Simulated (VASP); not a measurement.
Here is the system:

```
ClH
1.0
    3.30781    -2.57478     0.00000
    3.30781     2.57478     0.00000
    0.00000     0.00000     5.17200
H Cl
2 2
Direct
  0.94148   0.05852   0.17903
  0.05852   0.94148   0.67903
  0.76946   0.23054   0.99097
  0.23054   0.76946   0.49097
```

Method: PBE GGA, VASP's PBE PAW potentials (set 64) (plane waves; VASP). Run with 400 eV cut-off, 4×4×4 Γ-centred mesh, Gaussian smearing of 0.050 eV, potentials H Cl.

Without a dispersion term in the relaxation, distances and binding between the weakly bound layers, chains or molecules are unreliable, and so is what depends on them.

Question: What does the run give for the energy per atom (σ→0), band gap (on the k-mesh) with the smallest direct gap where there is one?

Answer: 
The band gap (on the k-mesh) is 5.99 eV and the smallest direct gap (on the k-mesh) comes out as 5.99 eV. The energy per atom (σ→0) is -3.125 eV/atom.

Total energies compare only between runs with the same potentials, cut-off and functional.

The structure comes from a measured HCl entry (Cmc2_1) of the Crystallography Open Database, whose conditions weren't checked. It was relaxed first, which changed the volume by +11 %.
